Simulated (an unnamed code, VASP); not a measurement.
## TlRu: VASP beside the unnamed code

One calculation is typed for both programs; each brings its own data sets and cutoff. How far apart do they land? The cell is generated by rule, not measured, and may not be a known phase. The cell is taken from a series of VASP runs on this material, whose earlier steps may have relaxed, scaled or displaced it; both programs get it as it stands.

Program: the unnamed code. Level of theory: plane waves, with VASP 6.6.1 beside it; single point at r2SCAN and band structure at r2SCAN, spin-orbit coupling. Results are calculated unless marked as measured.

## Step 1: Starting point

It takes space group P6/mmm (No. 191, hexagonal). The conventional cell has a = 2.912 Å, b = 2.912 Å, c = 5.452 Å, α = 90.00°, β = 90.00°, γ = 120.00°. Nearest to Tl lie 2 Ru at 2.73 Å and 6 Tl at 2.91 Å. Nearest to Ru lie 2 Tl at 2.73 Å and 6 Ru at 2.91 Å. Farther neighbours are not listed.

As a file:

```cif
data_structure
_symmetry_space_group_name_H-M 'P6/mmm'
_symmetry_Int_Tables_number 191
_cell_length_a 2.9125
_cell_length_b 2.9125
_cell_length_c 5.4522
_cell_angle_alpha 90.000
_cell_angle_beta 90.000
_cell_angle_gamma 120.000
_cell_volume 40.05
loop_
_atom_site_label
_atom_site_type_symbol
_atom_site_symmetry_multiplicity
_atom_site_Wyckoff_symbol
_atom_site_fract_x
_atom_site_fract_y
_atom_site_fract_z
_atom_site_occupancy
Tl1 Tl 1 a 0.00000 0.00000 0.00000 1
Ru1 Ru 1 b 0.00000 0.00000 0.50000 1
```

## Step 2: VASP: single point, r2SCAN

With cell and atoms fixed, the geometry can't cause a difference; cores, projectors, grids and the points listed under the comparison can.

Lines of VASP's logs that name or quote its potential files are left out.

Input file INCAR:

```
SYSTEM = TlRu
PREC = Accurate
ENCUT = 400
EDIFF = 1E-06
NELM = 100
ISMEAR = -5
SIGMA = 0.05
LREAL = .FALSE.
ALGO = Normal
METAGGA = R2SCAN
LASPH = .TRUE.
LORBIT = 11
LWAVE = .FALSE.
LCHARG = .FALSE.
NEDOS = 2001
```

Input file POSCAR:

```
TlRu
1.0
    2.9124800895      0.0000000009      0.0000000000
   -1.4562400481      2.5222817457      0.0000000000
    0.0000000000      0.0000000000      5.4522275111
Tl Ru
1 1
Direct
    0.0000000000      0.0000000000      0.0000000000
    0.0000000000      0.0000000000      0.5000000000
```

Input file KPOINTS:

```
Automatic mesh
0
Gamma
13 13 6
0 0 0
```

PAW data sets: Tl_d and Ru_pv (PBE family, release 64).

Run with:

```console
mpirun -np 1 vasp_std
```

Numbers of over 12 decimals in the logs are rounded to 6 here.

The log of the run:

```text
[banner, memory and clock lines left out]
running    1 mpi-ranks, on    1 nodes
 distrk:  each k-point on    1 cores,    1 groups
 distr:  one band on    1 cores,    1 groups

 POSCAR found type information on POSCAR TlRu
 POSCAR found :  2 types and       2 ions
|                                                                             |
|               ----> ADVICE to this user running VASP <----                  |
|                                                                             |
|     You enforced a specific xc type in the INCAR file but a different       |
|     [... a line on the potential file left out ...]
|     I HOPE YOU KNOW WHAT YOU ARE DOING!                                     |
|                                                                             |

 LDA part: xc-table for (None), standard interpolation
 POSCAR, INCAR and KPOINTS ok, starting setup
 FFT: planning ... GRIDC
 FFT: planning ... GRID_SOFT
 FFT: planning ... GRID
 WAVECAR not read
 entering main loop
       N       E                     dE             d eps       ncg     rms          rms(c)
DAV:   1     0.989605800520E+02    0.98961E+02   -0.14407E+04  3056   0.130E+03
DAV:   2    -0.820175449013E+02   -0.18098E+03   -0.17919E+03  3196   0.370E+02
DAV:   3    -0.851106896292E+02   -0.30931E+01   -0.30511E+01  3147   0.500E+01
DAV:   4    -0.851408653709E+02   -0.30176E-01   -0.30062E-01  3411   0.446E+00
DAV:   5    -0.851414170047E+02   -0.55163E-03   -0.54753E-03  3139   0.579E-01    0.108E+01
DAV:   6    -0.763758614054E+02    0.87656E+01   -0.88762E+00  2888   0.287E+01    0.526E+00
DAV:   7    -0.762449726972E+02    0.13089E+00   -0.19140E+00  2923   0.683E+00    0.468E+00
DAV:   8    -0.762318813105E+02    0.13091E-01   -0.94240E-02  2935   0.215E+00    0.206E+00
DAV:   9    -0.762323004489E+02   -0.41914E-03   -0.15762E-02  2930   0.108E+00    0.158E-01
DAV:  10    -0.762324230354E+02   -0.12259E-03   -0.59494E-04  3395   0.202E-01    0.771E-02
DAV:  11    -0.762324946863E+02   -0.71651E-04   -0.21849E-04  3042   0.131E-01    0.197E-02
DAV:  12    -0.762325059648E+02   -0.11279E-04   -0.17607E-05  3341   0.324E-02    0.679E-03
DAV:  13    -0.762325083661E+02   -0.24013E-05   -0.30838E-06  2385   0.140E-02    0.212E-03
DAV:  14    -0.762325077917E+02    0.57441E-06   -0.18551E-07  1500   0.434E-03
   1 F= -.76232508E+02 E0= -.76232508E+02  d E =0.000000E+00
|                                                                             |
|           W    W    AA    RRRRR   N    N  II  N    N   GGGG   !!!           |
|           W    W   A  A   R    R  NN   N  II  NN   N  G    G  !!!           |
|           W    W  A    A  R    R  N N  N  II  N N  N  G       !!!           |
|           W WW W  AAAAAA  RRRRR   N  N N  II  N  N N  G  GGG   !            |
|           WW  WW  A    A  R   R   N   NN  II  N   NN  G    G                |
|           W    W  A    A  R    R  N    N  II  N    N   GGGG   !!!           |
|                                                                             |
|     Tetrahedron method does not include variations of the Fermi             |
|     occupations, so forces and stress will be inaccurate. We suggest        |
|     using a different smearing scheme ISMEAR = 1 or 2 for metals in         |
|     relaxations.                                                            |
|                                                                             |
```

OUTCAR, selected parts (step 2):

```text
ion  position               nearest neighbor table
   1  0.000  0.000  0.000-   2 2.73   2 2.73
   2  0.000  0.000  0.500-   1 2.73   1 2.73

  LATTYP: Found a hexagonal cell.
 ALAT       =     2.9124800895
 C/A-ratio  =     1.8720222434

 Subroutine GETGRP returns: Found 24 space group operations
 (whereof 24 operations were pure point group operations)

The static configuration has the point symmetry D_6h.

 Found     84 irreducible k-points:

   k-points           NKPTS =     84   k-points in BZ     NKDIM =     84   number of bands    NBANDS=     17

   dimension x,y,z NGX =    20 NGY =   20 NGZ =   36
   dimension x,y,z NGXF=    40 NGYF=   40 NGZF=   72

   ENCUT  =  400.0 eV  29.40 Ry    5.42 a.u.   4.75  4.75  8.89*2*pi/ulx,y,z

   NELECT =      27.0000    total number of electrons

 k-points in reciprocal lattice and weights: Automatic mesh
   0.00000000  0.00000000  0.00000000       0.001
   0.07692308  0.00000000  0.00000000       0.006
   0.15384615  0.00000000  0.00000000       0.006
   0.23076923  0.00000000  0.00000000       0.006
   0.30769231  0.00000000  0.00000000       0.006
   0.38461538  0.00000000  0.00000000       0.006
   0.46153846  0.00000000  0.00000000       0.006
   0.07692308  0.07692308  0.00000000       0.006
   0.15384615  0.07692308  0.00000000       0.012
[...]
0.38461538  0.23076923  0.50000000       0.006
   0.30769231  0.30769231  0.50000000       0.006

 average (electrostatic) potential at core
       1 -87.2674       2 -75.3086

 E-fermi :   8.8386

 k-point     1 :       0.0000    0.0000    0.0000
  band No.  band energies     occupation
    ...
      9      -2.3158      2.00000
     10       4.6911      2.00000
     11       6.2310      2.00000
     12       7.6740      2.00000
     13       7.6740      2.00000
     14       9.2872      0.00000
     15       9.2872      0.00000
     16      10.2627      0.00000
     17      18.5486      0.00000

 k-point     2 :       0.0769    0.0000    0.0000
  band No.  band energies     occupation
    ...
      9      -2.2023      2.00000
     10       4.8687      2.00000
     11       6.3391      2.00000
     12       7.5747      2.00000
     13       7.8037      2.00000
     14       9.2552     -0.00182
     15       9.2769      0.00000
     16      10.2955      0.00000
     17      18.5489      0.00000

 k-point     3 :       0.1538    0.0000    0.0000
  band No.  band energies     occupation
    ...
      9      -1.8218      2.00000
     10       5.3428      2.00000
     11       6.5739      2.00000
     12       7.3605      2.00000
     13       8.1778      2.00000
     14       9.1678     -0.17944
     15       9.3371      0.00000
     16      10.3956      0.00000
     17      19.1730      0.00000

  Total        0.1142647      0.1142647     -0.6829655     -0.0000000     -0.0000000      0.0000000
  in kB        4.5708009      4.5708009    -27.3198830     -0.0000000     -0.0000000      0.0000000
  external PRESSURE =      -6.0594271 kB  Pullay stress =       0.0000000 kB

  energy-cutoff  :      400.00
  volume of cell :       40.05
      direct lattice vectors                 reciprocal lattice vectors
     2.912480089  0.000000001  0.000000000     0.343349987  0.198233208  0.000000000
    -1.456240048  2.522281746  0.000000000    -0.000000000  0.396466414  0.000000000
     0.000000000  0.000000000  5.452227511     0.000000000  0.000000000  0.183411275

 POSITION                                       TOTAL-FORCE (eV/Angst)
 -----------------------------------------------------------------------------------
      0.00000      0.00000      0.00000         0.000000      0.000000      0.000000
      0.00000      0.00000      2.72611         0.000000      0.000000      0.000000
 -----------------------------------------------------------------------------------
    total drift:                               -0.000000      0.000000      0.000000

  FREE ENERGIE OF THE ION-ELECTRON SYSTEM (eV)
  ---------------------------------------------------
  free  energy   TOTEN  =       -76.2325077917 eV

  energy  without entropy=      -76.2325077917  energy(sigma->0) =      -76.23250779

 total charge
# of ion       s       p       d       tot
------------------------------------------
    1        1.139   0.631   9.661  11.431
    2        0.309   6.131   5.962  12.401
--------------------------------------------------
tot          1.448   6.762  15.623  23.832

[... 3 further parts left out ...]
```

This run has no spin polarisation. Its electron count is odd, so without a moment it is a metal by construction. With tetrahedra the forces and stress of a metal are not exact derivatives of the energy.

## Step 3: unnamed code: single point, r2SCAN

The unnamed code runs on its default PAW (the set named soft_2) files.

The same cell, functional, mesh and smearing now go to the unnamed code, which takes its cutoff from its data sets.

Input file input.yaml:

```yaml
crystal:
  lattice:
    - [2.9124800895, 9.0e-10, 0.0]
    - [-1.4562400481, 2.5222817457, 0.0]
    - [0.0, 0.0, 5.4522275111]
  atoms:
    - { symbol: Tl, position: [0.0, 0.0, 0.0] }
    - { symbol: Ru, position: [0.0, 0.0, 0.5] }
hamiltonian:
  xc: r2scan
  pseudopotentials: { kind: paw }
kpoints:
  mp_grid: { grid: [13, 13, 6] }
scf:
  occupations: { method: tetrahedron }
output:
  forces: true
  stress: true
```

Run with:

```console
dft run input.yaml --threads 2 --pin off --max-ram 4608MiB --backend cpu --events-out ev --progress --plain --runs-dir out
```

The log of the run:

```text
Warning: output.forces, output.stress, relax.cell or npt_langevin: where a Kohn–Sham band that disperses or a degenerate level is filled in part under the method tetrahedron, the forces or the stress that this run publishes need not agree with its energy (scf.occupations.method in the input reference, under Limitations); prefer a smearing scheme for the forces or the stress
Warning: crystal.lattice misses the space group found at crystal.symmetry.tolerance 1.0e-5 in a digit that the deck types, which is why this is a warning: making the lattice exact moves one of its numbers by a whole unit of that number's last typed decimal, or more. The operation that it misses by the most changes a squared length by the fraction 2.04e-9. The run uses the lattice that is a stretch of the typed one, with no rotation, onto the one that keeps every operation to a double's rounding (on a very oblique basis the stretch itself rounds by more); the deck's lattice vector that moved farthest moved by 1.53e-9 Å. [rest of the remark cut]
Engine: dft, aarch64-unknown-linux-gnu
Pseudopotentials: kind: paw
Pseudopotential: Tl, paw, valence charge 13, recommended cutoff 500 eV (meta_gga), Tl.paw
Pseudopotential: Ru, paw, valence charge 16, recommended cutoff 500 eV (meta_gga), Ru.paw
Functional definition: r2SCAN
  parameter k0 = 0.174
  parameter k1 = 0.065
  parameter a1 = 4.9479
  exchange = r2scan_x(k0 = k0, k1 = k1, a1 = a1)
  correlation = r2scan_c
Crystal: 2 atoms, lattice volume = 40.053 Å³
Basis set: ecut = 500 eV, 1027 PW (Γ), exchange–correlation on 96×96×160 points (64 copies of the dense FFT grid, shifted against one another)
Bands: 19, of which v1, the nominal top of the filled ones, is band 15 counted from 1 (14 counted from 0)
Symmetry: 24 space group operations
Space group: P6/mmm (ITA 191), of the structure as read, at distance tolerance 3.4e-5 Å
k-points: 84 of 1014
Non-local potential: Tl, projectors of the file, l = 0: 2, l = 1: 2, l = 2: 2, l = 3: 1
Non-local potential: Ru, projectors of the file, l = 0: 3, l = 1: 2, l = 2: 2, l = 3: 1
PAW form: soft (Blöchl's): semilocal exchange-correlation on the pseudo side does not see the compensation charge
PAW frozen core: Tl, regenerated for the run's functional (the file was generated under x = pbe(κ = 0.804, μ = 0.219515), c = pbe(β = 0.066725))
PAW frozen core: Ru, regenerated for the run's functional (the file was generated under x = pbe(κ = 0.804, μ = 0.219515), c = pbe(β = 0.066725))
PAW one-centre angular grid: Tl, 590 points (default); XC on 160 Gauss nodes
PAW one-centre angular grid: Ru, 590 points (default); XC on 160 Gauss nodes
Initial density: superposition of atomic densities (neutral atoms: chi_scale 0, normalization atom), corrected by the library's trained network
Initial wavefunctions: pseudopotential atomic-orbital guess
Functional: x = r2scan, c = r2scan; τ floored in thin density (d = 2e-4 eV/Å³)
SCF iter   1: F=—  HF=-17346.894965 eV  |F-HF|=—  |Δ(HF+E_count)|=         —  Δρ=1.01e-2  dr2=2.40e-2  dr2_τ=2.07e-2  ethr=1.77e-3  ⟨swp⟩=5.6  Hψ=7448  notcnv=0
preconditioner: auto → Kerker (q_TF=auto, 2.585 Å⁻¹)  [metal: no gap  n_scr=10 (ndim 8)  ℏωp=26.9 eV  f_vac=0.000]
SCF iter   2: F=—  HF=-17346.917064 eV  |F-HF|=—  |Δ(HF+E_count)|=   2.21e-2  Δρ=5.37e-3  dr2=8.49e-3  dr2_τ=4.50e-4  ethr=8.28e-5  ⟨swp⟩=2.0  Hψ=3485  notcnv=0  defer=12
SCF iter   3: F=—  HF=-17346.915989 eV  |F-HF|=—  |Δ(HF+E_count)|=   1.07e-3  Δρ=1.57e-3  dr2=8.65e-4  dr2_τ=2.69e-4  ethr=2.93e-5  ⟨swp⟩=2.0  Hψ=2832  notcnv=0  defer=12
SCF iter   4: F=—  HF=-17346.916025 eV  |F-HF|=—  |Δ(HF+E_count)|=   3.59e-5  Δρ=4.54e-4  dr2=9.90e-5  dr2_τ=1.00e-5  ethr=2.98e-6  ⟨swp⟩=2.2  Hψ=3067  notcnv=0  defer=12
SCF iter   5: F=—  HF=-17346.916066 eV  |F-HF|=—  |Δ(HF+E_count)|=   4.04e-5  Δρ=2.33e-4  dr2=3.56e-5  dr2_τ=5.87e-7  ethr=3.41e-7  ⟨swp⟩=2.3  Hψ=2395  notcnv=0  defer=12
SCF iter   6: F=—  HF=-17346.916085 eV  |F-HF|=—  |Δ(HF+E_count)|=   1.89e-5  Δρ=7.77e-5  dr2=5.42e-6  dr2_τ=8.23e-8  ethr=1.23e-7  ⟨swp⟩=2.1  Hψ=2418  notcnv=0  defer=12
SCF iter   7: F=—  HF=-17346.916091 eV  |F-HF|=—  |Δ(HF+E_count)|=   6.40e-6  Δρ=1.38e-5  dr2=1.45e-7  dr2_τ=3.96e-9  ethr=1.87e-8  ⟨swp⟩=2.1  Hψ=2428  notcnv=0  defer=12
SCF iter   8: F=-17346.916092 eV  HF=-17346.916092 eV  |F-HF|=1.82e-8  |Δ(HF+E_count)|=   8.63e-7  Δρ=5.49e-6  dr2=2.93e-8  dr2_τ=1.01e-9  ethr=3.45e-10  ⟨swp⟩=4.3  Hψ=5400  notcnv=0
SCF 1 converged in 8 iterations: F = -17346.916092 eV  dr2 = 2.93e-8
  greatest PAW one-centre occupation: 0.998 electrons in one spin orbital (limit 2), on the Ru atom at site 1 (counted from 0), in its partial waves of l = 1
SCF converged after 8 iterations
Stability not checked: this state was not tested for a lower state beside it, because cold or Methfessel-Paxton smearing, or corrected tetrahedra, fill the levels in a way that the test cannot read (fill_not_monotonic; see scf.lower_state_search)
Free energy (F): -17346.916092 eV
Harris-Foulkes:  -17346.916092 eV  (|F-HF|=1.82e-8)
Internal energy: -17346.916081 eV  (E = F + TS)
E sigma→0 (E₀):  -17346.916092 eV
Entropy (-TS):   -0.000010 eV (-0.005 meV/atom)
Fermi energy:    15.186777 eV
--- Per-component energies (eV) ---
  E_band       = -124.795349
  E_kinetic    = 850.059079
  E_local      = -2440.412642  (includes V_loc(G=0)·N_el)
  E_nonlocal   = 663.306247
  E_hartree    = 852.319903
  E_xc         = -401.064230
  E_vxc        = -420.705359  (∫ρ·V_xc dr)
  E_paw        = -13673.379181  (= ΣΔE_a)
  E_vpaw       = -512.182269  (= ΣTr[D̂ρ^β])
  E_aug_tail   = 0.000105  (compensation charges beyond the density's cutoff)
  E_vtau       = 30.504842  (kinetic-family band-sum trace: ∫τ·v_τ [+ j·A + Jᵃ·Aᵃ] dr)
  E_ewald      = -3198.474167
  E_core_change = 0.728805  (= ΣΔE_core)
  E_smearing   = -0.000010  (= −TS)
  E_closure    = -0.000000  (closes the sum)
  Σ components = -17346.916092   (vs F -17346.916092, Δ=0.00e0)
--- Forces (eV/Å), atoms counted from 1 ---
  atom   1  Tl     0.00000000     0.00000000     0.00000000
  atom   2  Ru     0.00000000     0.00000000     0.00000000
  max |Σ_I F_I| component: 2.05e-32 eV/Å
--- Stress (GPa, compression-positive) ---
        0.542106      -0.000000       0.000000
        0.000000       0.542106       0.000000
        0.000000       0.000000      -2.929538
  P = ⅓ Tr σ = -0.6151 GPa (-6.151 kbar)
--- Band table (eV; the first three rows and the last of 84) ---
  k-point 0: bands = [... 11 lower, 12.5821, 14.0274, 14.0274, 15.6321, 15.6321, 16.6164, 27.8958, 28.2586]
  k-point 1: bands = [... 11 lower, 12.2650, 14.0260, 14.0260, 15.6034, 15.6034, 17.5113, 26.6466, 28.3190]
  k-point 2: bands = [... 11 lower, 11.9844, 14.0232, 14.0232, 15.5466, 15.5466, 19.4129, 24.2935, 28.4549]
  k-point 83: bands = [... 11 lower, 13.3079, 13.3918, 13.5031, 13.9315, 16.6052, 17.9238, 20.4207, 21.8777]
```

Elapsed: 7.5 s, on 2 threads of Arm Neoverse N1, shared host; peak memory 0.45 GiB.

The run ends at a pressure of -0.62 GPa.

## Step 4: Side by side

Known differences besides the potentials themselves: VASP keeps PBE cores, the unnamed code makes them for the functional; the data sets hold 29 valence electrons in the unnamed code (default PAW (the set named soft_2) files) and 27 in VASP; the cutoff is 500 eV in the unnamed code and 400 eV in VASP. Total energies have different zeros and are not compared.

Compared:

```
      quantity  unnamed  VASP  difference
pressure (GPa)   -0.62  -0.61       -0.01
```

The unnamed code's pressure holds a Pulay correction of 0.05 GPa; VASP's holds none.

## Step 5: unnamed code: band structure, r2SCAN, spin-orbit coupling

A single point gives forces, pressure and levels at one fixed geometry, so differences don't come from the geometry; what else differs is listed under the comparison.

The cell is taken from a series of VASP runs on this material, whose earlier steps may have relaxed, scaled or displaced it; both programs get it as it stands.

Input file input.yaml:

```yaml
crystal:
  lattice:
    - [2.9124800895, 9.0e-10, 0.0]
    - [-1.4562400481, 2.5222817457, 0.0]
    - [0.0, 0.0, 5.4522275111]
  atoms:
    - { symbol: Tl, position: [0.0, 0.0, 0.0] }
    - { symbol: Ru, position: [0.0, 0.0, 0.5] }
hamiltonian:
  xc: r2scan
  pseudopotentials: { kind: paw_fr }
magnetization:
  noncollinear: true
  spin_orbit: true
kpoints:
  mp_grid: { grid: [7, 7, 4] }
  band_path:
    path:
      - [0.0, 0.0, 0.0]
      - [0.13333, 0.0, 0.0]
      - [0.3, 0.0, 0.0]
      - [0.46667, 0.0, 0.0]
      - [0.46667, 0.06667, 0.0]
      - [0.41111, 0.17778, 0.0]
      - [0.35556, 0.28889, 0.0]
      - [0.28889, 0.28889, 0.0]
      - [0.17778, 0.17778, 0.0]
      - [0.06667, 0.06667, 0.0]
      - [0.0, 0.0, 0.03333]
      - [0.0, 0.0, 0.2]
      - [0.0, 0.0, 0.36667]
      - [0.0, 0.0, 0.5]
      - [0.16667, 0.0, 0.5]
      - [0.3, 0.0, 0.5]
      - [0.46667, 0.0, 0.5]
      - [0.46667, 0.06667, 0.5]
      - [0.41111, 0.17778, 0.5]
      - [0.35556, 0.28889, 0.5]
      - [0.28889, 0.28889, 0.5]
      - [0.17778, 0.17778, 0.5]
      - [0.06667, 0.06667, 0.5]
      - [0.5, 0.0, 0.46667]
      - [0.5, 0.0, 0.3]
      - [0.5, 0.0, 0.13333]
      - [0.33333, 0.33333, 0.0]
      - [0.33333, 0.33333, 0.16667]
      - [0.33333, 0.33333, 0.33333]
      - [0.33333, 0.33333, 0.5]
    npoints: 1
scf:
  occupations: { method: fermi_dirac, width: 0.05 }
  n_extra_bands: 14
output:
  forces: true
  stress: true
  eigenvalues: true
```

The log of the run:

```text
[...]
non-collinear run that drives no moment, with spin-orbit: no starting moment large enough to seed its density (crystal.atoms[].spin), no starting occupations that ask for one, no magnetisation constraint and no magnetic field, so the semilocal B_xc is pinned to zero
Crystal: 2 atoms, lattice volume = 40.053 Å³
[...]
k-point 1: bands = [... 25 lower, 13.6421, 13.9221, 13.9221, 15.3520, 15.3520, 15.5277, 15.5277, 18.3766, ... 10 higher]
  k-point 2: bands = [... 25 lower, 13.6392, 13.9190, 13.9190, 15.2957, 15.2957, 15.4718, 15.4718, 21.2844, ... 10 higher]
  k-point 23: bands = [... 25 lower, 13.3134, 13.5176, 13.5176, 13.8139, 13.8139, 16.5046, 16.5046, 18.7784, ... 10 higher]
[key lines of the parts left out:]
SCF converged after 9 iterations
Magnetization: |M| = 0.0000 μB,  M = (+0.0000, +0.0000, +0.0000) μB
Free energy (F): -17307.610084 eV
Fermi energy:    15.051742 eV
P = ⅓ Tr σ = -0.6624 GPa (-6.624 kbar)
```

Run time: 34 s. Hardware: 2 threads; peak memory 0.59 GiB; 66 s of CPU time.

[end of part 1 of 2]

[Lines on the potential files, build, host, timing and source positions are cut from VASP's logs without a mark.]

[Logs are printed without paths, hosts, clocks, repeated set-up lines and the standing remarks that a program may print on its own settings, such as how far it seeks lower states.]

[Hosts, paths, dates, database ids (printed as entryN), source tags and the programs' standing remarks are cut or masked in the printed files.]
